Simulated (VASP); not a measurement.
# Sc2CS2: single point with PBE+D3(BJ)

Sc2CS2, a slab with vacuum:

```xyz
5
Lattice="3.2518 0.0000 0.0000 -1.6259 2.8161 0.0000 0.0000 0.0000 34.0000" Properties=species:S:1:pos:R:3 pbc="T T T"
Sc    0.0000    1.8774   18.3112
Sc    1.6259    0.9387   15.6888
C     0.0000    0.0000   17.0000
S     1.6259    0.9387   20.1301
S     0.0000    1.8774   13.8699
```

The cell was built by a generator and needn't be a form met in nature.

```json
{"Program": "VASP 6.6.1", "Task": "single point", "Functional": "PBE", "Dispersion": "D3(BJ)", "Potentials or basis": "VASP PAW PBE potentials, release 64 (Sc_sv, C, S)", "Cutoff": "520 eV", "k mesh": "12 × 12 × 1", "Occupations": "gaussian, width 0.1 eV", "Spin": "no spin polarisation"}
```

```json
{"Largest force": "0.361 eV/Å", "Band gap on the k mesh": "none (metal or under the smearing width)", "Dispersion energy per atom": "-0.292 eV"}
```

Forces on the atoms (eV/Å):
```
Sc   0.000  0.000  0.361
Sc   0.000  0.000 -0.361
C    0.000  0.000  0.000
S    0.000  0.000 -0.241
S    0.000  0.000  0.241
```

Levels at points of the mesh, in eV from the Fermi level:
| k point | band 17 | band 18 | band 19 | band 20 | band 21 | band 22 |
| --- | --- | --- | --- | --- | --- | --- |
| (0.00, 0.00, 0.00) | 0.80 | 0.80 | 1.64 | 1.64 | 2.60 | 3.25 |
| (0.50, 0.00, 0.00) | -0.74 | -0.55 | -0.16 | 0.52 | 1.08 | 3.89 |

Run time: 4.6 min on 1 thread of Intel(R) Xeon(R) Platinum 8488C (Sapphire Rapids) (shared host), peak memory 0.46 GiB.
